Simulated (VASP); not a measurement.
Given:

```
CELL_PARAMETERS angstrom
      1.94059    -3.24030     0.00000
      1.94059     3.24030     0.00000
      0.00000     0.00000    12.05538
ATOMIC_POSITIONS crystal
  La 0.00000 0.00000 0.50000
  La 0.00000 0.00000 0.00000
  La 0.33333 0.66667 0.25000
  La 0.68979 0.35646 0.75000
```

The numbers are results of PBE GGA, VASP's PBE PAW potentials (set 64) (plane waves; VASP 6.6.1), not measurements. Numerical set-up: 400 eV cut-off, 8×8×3 Γ-centred mesh, first-order Methfessel-Paxton smearing of 0.10 eV, potentials La.

**Question.** Give the stress tensor in GPa (positive for a compressed cell).

**Answer.** 
```
-1.39   0.08   0.00
 0.08  -0.08   0.00
 0.00   0.00  -0.01
```
The pressure is its mean diagonal, -0.49 GPa.

The compound is La in the dhcp structure. The cell was not relaxed at this level.
